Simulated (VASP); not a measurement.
# Zn2SeS (P-4m2) in VASP: G0W0 quasiparticle levels with r2SCAN

Aim: the G0W0 quasiparticle levels of Zn2SeS with r2SCAN.

All numbers are computed with VASP 6.6.1; they aren't measurements. Logs are shortened: lines on timing, memory, paths and dates and some standing lists are left out, and cuts for length are marked.

### Step 1. The cell of the first run

Symmetry: P-4m2, No. 115, tetragonal system. The conventional cell has a = 3.909 Å, b = 3.909 Å, c = 5.523 Å, α = 90.00°, β = 90.00°, γ = 90.00°. S (site symmetry -4m2) has 4 Zn at 2.35 Å within 3.1 Å. Within 3.1 Å of Zn (site symmetry 2mm) lie 2 S at 2.35 Å and 2 Se at 2.43 Å. Within 3.2 Å of Se (site symmetry -4m2) lie 4 Zn at 2.43 Å.

### Step 2. G0W0 quasiparticle levels, r2SCAN

Input file POSCAR:

```
Zn2SeS
1.0
    3.9090676328      0.0000000000      0.0000000000
    0.0000000000      3.9090676328      0.0000000000
    0.0000000000      0.0000000000      5.5226618231
S Zn Se
1 2 1
Direct
    0.0000000000      0.0000000000      0.0000000000
    0.0000000000      0.5000000000      0.7629141167
    0.5000000000      0.0000000000      0.2370858833
    0.5000000000      0.5000000000      0.5000000000
```

Input file INCAR.step1:

```
PREC = Accurate
ENCUT = 500
EDIFF = 1E-8
ISMEAR = 0
SIGMA = 0.01
LREAL = F
LASPH = T
NELM = 80
ALGO = Normal
LWAVE = T
LCHARG = F
METAGGA = R2SCAN
LMIXTAU = T
```

Input file INCAR.step2:

```
PREC = Accurate
ENCUT = 500
EDIFF = 1E-8
ISMEAR = 0
SIGMA = 0.01
LREAL = F
LASPH = T
NELM = 1
ALGO = Exact
LWAVE = T
LCHARG = F
METAGGA = R2SCAN
LMIXTAU = T
NBANDS = 335
LOPTICS = T
ISTART = 1
```

Input file INCAR.step3:

```
PREC = Accurate
ENCUT = 500
EDIFF = 1E-8
ISMEAR = 0
SIGMA = 0.01
LREAL = F
LASPH = T
ALGO = EVGW0
LWAVE = F
LCHARG = F
METAGGA = R2SCAN
LMIXTAU = T
NELMGW = 1
NBANDS = 335
ENCUTGW = 140.0
NOMEGA = 96
PRECFOCK = Fast
ISTART = 1
NBANDSGW = 26
OMEGAMAX = 20
```

Input file KPOINTS:

```
Automatic mesh
0
Gamma
  4 4 2
```

Potentials or basis: VASP PAW PBE potentials, release 64 (S_GW, Zn_GW, Se_GW).

Command:

```bash
> cat potpaw_PBE.64/S_GW/POTCAR potpaw_PBE.64/Zn_GW/POTCAR potpaw_PBE.64/Se_GW/POTCAR > POTCAR
> cp INCAR.step1 INCAR
> mpirun -np 1 vasp_std > vasp.out
> cp INCAR.step2 INCAR
> mpirun -np 1 vasp_std > vasp.out
> cp INCAR.step3 INCAR
> mpirun -np 1 vasp_std > vasp.out
```

OUTCAR:

```text
PREC = Accurate
   ENCUT = 500
   EDIFF = 1E-8
   ISMEAR = 0
   LREAL = F
   LASPH = T
   METAGGA = R2SCAN
   NELMGW = 1
   ENCUTGW = 140.0
   PRECFOCK = Fast
   ISTART = 1

 ion  position               nearest neighbor table
   1  0.000  0.000  0.000-   2 2.35   3 2.35   2 2.35   3 2.35
   2  0.000  0.500  0.763-   1 2.35   1 2.35   4 2.43   4 2.43
   3  0.500  0.000  0.237-   1 2.35   1 2.35   4 2.43   4 2.43
   4  0.500  0.500  0.500-   2 2.43   3 2.43   3 2.43   2 2.43

  LATTYP: Found a simple tetragonal cell.
 ALAT       =     3.9090676328
 C/A-ratio  =     1.4127823670

  Lattice vectors:

 A1 = (   3.9090676328,   0.0000000000,   0.0000000000)
 A2 = (   0.0000000000,   3.9090676328,   0.0000000000)
 A3 = (   0.0000000000,   0.0000000000,   5.5226618231)

Analysis of symmetry for initial positions (statically):
=====================================================================
 Subroutine PRICEL returns:
 Original cell was already a primitive cell.

 Routine SETGRP: Setting up the symmetry group for a
 simple tetragonal supercell.

 Subroutine GETGRP returns: Found  8 space group operations
 (whereof  8 operations were pure point group operations)
 out of a pool of 16 trial point group operations.

The static configuration has the point symmetry D_2d.

Analysis of symmetry for dynamics (positions and initial velocities):
=====================================================================
 Subroutine PRICEL returns:
 Original cell was already a primitive cell.

 Routine SETGRP: Setting up the symmetry group for a
 simple tetragonal supercell.

 Subroutine GETGRP returns: Found  8 space group operations
 (whereof  8 operations were pure point group operations)
 out of a pool of 16 trial point group operations.

The dynamic configuration has the point symmetry D_2d.

 Subroutine INISYM returns: Found  8 space group operations
 (whereof  8 operations are pure point group operations),
 and found     1 'primitive' translations

----------------------------------------------------------------------------------------

                                     Primitive cell

  volume of cell :      84.3907

  direct lattice vectors                    reciprocal lattice vectors
     3.909067633  0.000000000  0.000000000     0.255815477  0.000000000  0.000000000
     0.000000000  3.909067633  0.000000000     0.000000000  0.255815477  0.000000000
     0.000000000  0.000000000  5.522661823     0.000000000  0.000000000  0.181072105

  length of vectors
     3.909067633  3.909067633  5.522661823     0.255815477  0.255815477  0.181072105

  position of ions in fractional coordinates (direct lattice)
     0.000000000  0.000000000  0.000000000
     0.000000000  0.500000000  0.762914117
     0.500000000  0.000000000  0.237085883
     0.500000000  0.500000000  0.500000000

  ion indices of the primitive-cell ions
   primitive index   ion index
                 1           1
                 2           2
                 3           3
                 4           4

----------------------------------------------------------------------------------------

 KPOINTS: Automatic mesh

Automatic generation of k-mesh.
 Grid dimensions read from file:
 generate k-points for:    4    4    2

 Generating k-lattice:

  Cartesian coordinates                     Fractional coordinates (reciprocal lattice)
     0.063953869  0.000000000  0.000000000     0.250000000  0.000000000  0.000000000
     0.000000000  0.063953869  0.000000000     0.000000000  0.250000000  0.000000000
     0.000000000  0.000000000  0.090536052     0.000000000  0.000000000  0.500000000

  Length of vectors
     0.063953869  0.063953869  0.090536052

  Shift w.r.t. Gamma in fractional coordinates (k-lattice)
     0.000000000  0.000000000  0.000000000

 Subroutine IBZKPT returns following result:
 ===========================================

 Found     12 irreducible k-points:

 Following reciprocal coordinates:
            Coordinates               Weight
  0.000000  0.000000  0.000000      1.000000
  0.250000  0.000000  0.000000      4.000000
  0.500000  0.000000  0.000000      2.000000
  0.250000  0.250000  0.000000      4.000000
  0.500000  0.250000  0.000000      4.000000
  0.500000  0.500000  0.000000      1.000000
  0.000000  0.000000  0.500000      1.000000
  0.250000  0.000000  0.500000      4.000000
  0.500000  0.000000  0.500000      2.000000
  0.250000  0.250000  0.500000      4.000000
  0.500000  0.250000  0.500000      4.000000
  0.500000  0.500000  0.500000      1.000000
   k-points           NKPTS =     12   k-points in BZ     NKDIM =     32   number of bands    NBANDS=    335
   number of dos      NEDOS =    301   number of ions     NIONS =      4
   total plane-waves  NPLWV =  36000
   dimension x,y,z NGX =    30 NGY =   30 NGZ =   40
   dimension x,y,z NGXF=    60 NGYF=   60 NGZF=   80
   ions per type =               1   2   1
   NGX,Y,Z   is equivalent  to a cutoff of  12.76, 12.76, 12.04 a.u.
   NGXF,Y,Z  is equivalent  to a cutoff of  25.52, 25.52, 24.08 a.u.
 SYSTEM =  unknown system
   PREC   = accura    normal or accurate (medium, high low for compatibility)
   ISTART =      1    job   : 0-new  1-cont  2-samecut
   ICHARG =      0    charge: 1-file 2-atom 10-const
   ISPIN  =      1    spin polarized calculation?
   LNONCOLLINEAR =      F non collinear calculations
   LSORBIT =      F    spin-orbit coupling
   LASPH  =      T    aspherical Exc in radial PAW
   ENCUT  =  500.0 eV  36.75 Ry    6.06 a.u.   7.13  7.13 10.07*2*pi/ulx,y,z
   NELM   =     60;   NELMIN=  2; NELMDL=  0     # of ELM steps
   EDIFF  = 0.1E-07   stopping-criterion for ELM
   LREAL  =      F    real-space projection
   EDIFFG = 0.1E-06   stopping-criterion for IOM
   NSW    =      0    number of steps for IOM
   IBRION =     -1    ionic relax: 0-MD 1-quasi-New 2-CG
   NFREE  =      0    steps in history (QN), initial steepest desc. (CG)
   ISIF   =      0    stress and relaxation
   ISYM   =      3    0-nonsym 1-usesym 2-fastsym
   POTIM  = 0.5000    time-step for ionic-motion
   TEBEG  =    0.0;   TEEND  =   0.0 temperature during run
   PSTRESS=    0.0 pullay stress
   NELECT =      36.0000    total number of electrons
   NUPDOWN=      -1.0000    fix difference up-down
   EMIN   =  10.00;   EMAX   =-10.00  energy-range for DOS
   EFERMI =   0.00;   METHOD = LEGACY
   ISMEAR =     0;   SIGMA  =   0.01  broadening in eV -4-tet -1-fermi 0-gaus
   EFERMI_NEDOS =   21; number of points for ismear=-14 and -15
   IALGO  =     38    algorithm
   IMIX   =      4    mixing-type and parameters
     AMIX     =   0.40;   BMIX     =  1.00
     AMIX_MAG =   1.60;   BMIX_MAG =  1.00
  volume/ion in A,a.u.               =      21.10       142.37
  Fermi-wavevector in a.u.,A,eV,Ry     =   1.232378  2.328857 20.663935  1.518756
  Thomas-Fermi vector in A             =   2.367151
   LORBIT       =      0    0 simple, 1 ext, 2 COOP (PROOUT), +10 PAW based schemes
   METAGGA = R2SCAN    functional components
   LHFCALC =     T    Hartree Fock is set to
   PRECFOCK=fast      Normal, Fast or Accurate (Low or Medium for compatibility)
   ENCUT4O =  -1.0   cutoff for four orbital integrals eV
   NKREDX  =     1    reduce k-point grid by
   NKREDY  =     1    reduce k-point grid by
   NKREDZ  =     1    reduce k-point grid by
   AEXX    =    1.0000 exact exchange contribution
   HFSCREEN=    0.0000 screening length (either q_TF or 0.3 A-1)
   HFSCREENC=   0.0000 screening length for correlation (either q_TF or 0.3 A-1)
   ENCUTFOCK=  -1.0 apply spherical cutoff to Coloumb kernel
   IVDW    =     0    specifies the selected vdW correction
   LEPSILON=     F    determine dielectric tensor
   LRPA    =     F    only Hartree local field effects (RPA)
   LRPAFORCE           =     F    calculate RPA forces
   ENCUTGW             = 140.0    cutoff for response function in eV
   ENCUTGWSOFT         = 112.0    soft cutoff for Coulomb kernel in GW response function in eV
   ENCUTLF             =  -1.0    cutoff for local field effects
   NELMGW              =     1    number of iterations in solving QP/BSE equation
   NELMHF              =     1    number of iterations in the inner HF iteration
   NKREDLFX            =     1    NKREDLFY  =   1   NKREDLFZ  =   1
 non-spin polarized calculation
 Gauss-broadening in eV      SIGMA  =   0.01
  energy-cutoff  :      500.00
  volume of cell :       84.39
 maximum number of plane-waves:      2180
 NGX is ok and might be reduce to    30
  NGX = 16; NGY = 16; NGZ = 24
   NGX = 15   NGY = 15   NGZ = 21
 maximum number of plane-waves:       330

 QP shifts <psi_nk| G(iteration)W_0 |psi_nk>: iteration 1
 for sc-GW calculations column KS-energies equals QP-energies in previous step
 and V_xc(KS)=  KS-energies - (<T + V_ion + V_H > + <T+V_H+V_ion>^1  + <V_x>^1)

 k-point   1 :       0.0000    0.0000    0.0000
  band No.  KS-energies  QP-energies   sigma(KS)   V_xc(KS)     V^pw_x(r,r')   Z            occupation Imag(sigma)

      1     -11.0029     -11.0883     -13.6068     -13.4756     -20.5126       0.6510       2.0000       1.0565
      2      -9.8081      -9.8918     -14.4565     -14.3364     -21.0353       0.6972       2.0000       0.9350
      3      -3.9329      -5.1910     -21.6060     -19.7843     -29.7689       0.6907       2.0000       0.1303
      4      -3.9170      -5.2190     -22.2476     -20.3633     -30.6810       0.6909       2.0000       0.1241
      5      -3.9170      -5.2190     -22.2476     -20.3633     -30.6810       0.6909       2.0000       0.1241
      6      -3.8549      -5.1249     -21.1372     -19.3110     -29.0521       0.6954       2.0000       0.1298
[... 18 lines left out ...]
     25      14.2120      14.2175      -8.0115      -8.0187      -2.5984       0.7583       0.0000      -0.2377
     26      14.3890      14.4454     -10.0485     -10.1247      -4.4744       0.7393       0.0000      -0.2725

 k-point   2 :       0.2500    0.0000    0.0000
  band No.  KS-energies  QP-energies   sigma(KS)   V_xc(KS)     V^pw_x(r,r')   Z            occupation Imag(sigma)

      1     -10.7182     -10.8053     -13.7983     -13.6677     -20.6366       0.6671       2.0000       1.0395
      2      -9.8287      -9.9161     -14.4318     -14.3054     -20.9987       0.6919       2.0000       0.9308
      3      -3.8945      -5.1728     -21.7446     -19.8987     -29.9426       0.6925       2.0000       0.1278
      4      -3.8776      -5.1834     -22.3212     -20.4331     -30.7721       0.6916       2.0000       0.1237
      5      -3.8554      -5.1482     -22.2296     -20.3603     -30.6508       0.6916       2.0000       0.1254
      6      -3.7981      -5.0987     -21.7421     -19.8726     -29.9115       0.6957       2.0000       0.1267
[... 288 lines left out ...]
     25      12.1361      12.3569      -9.9517     -10.2430      -5.2274       0.7579       0.0000      -0.1306
     26      12.2171      12.3457      -9.7669      -9.9360      -5.0534       0.7602       0.0000      -0.1324

 k-point  12 :       0.5000    0.5000    0.5000
  band No.  KS-energies  QP-energies   sigma(KS)   V_xc(KS)     V^pw_x(r,r')   Z            occupation Imag(sigma)

      1      -9.8940      -9.9369     -14.7754     -14.7118     -21.7514       0.6732       2.0000       0.9347
      2      -9.7127      -9.8088     -14.1883     -14.0510     -20.4722       0.7005       2.0000       0.9223
      3      -3.7810      -5.0743     -21.8936     -20.0339     -30.1129       0.6955       2.0000       0.1251
      4      -3.7810      -5.0743     -21.8936     -20.0339     -30.1129       0.6955       2.0000       0.1251
      5      -3.6748      -5.0349     -22.9327     -20.9743     -31.6247       0.6945       2.0000       0.1205
      6      -3.6158      -4.9697     -23.0300     -21.0774     -31.7565       0.6934       2.0000       0.1195
[... 18 lines left out ...]
     25      11.1921      11.3279      -9.1304      -9.3054      -4.7726       0.7757       0.0000      -0.0935
     26      11.1921      11.3279      -9.1304      -9.3054      -4.7726       0.7757       0.0000      -0.0935
```

It took 26 min on 1 thread of Intel Xeon Platinum 8488C (Sapphire Rapids), shared host; peak memory 1.5 GiB.

Results:

```
Quasiparticle gap                                   : 3.03 eV
Least direct quasiparticle gap                      : 3.03 eV
Band gap of the starting levels on the mesh         : 2.16 eV
Least direct gap of the starting levels on the mesh : 2.16 eV
```

Caveat: the k points lie up to 0.57 Å⁻¹ apart; bands, screening cutoff and mesh are small and nothing is extrapolated, so the quasiparticle values aren't converged.
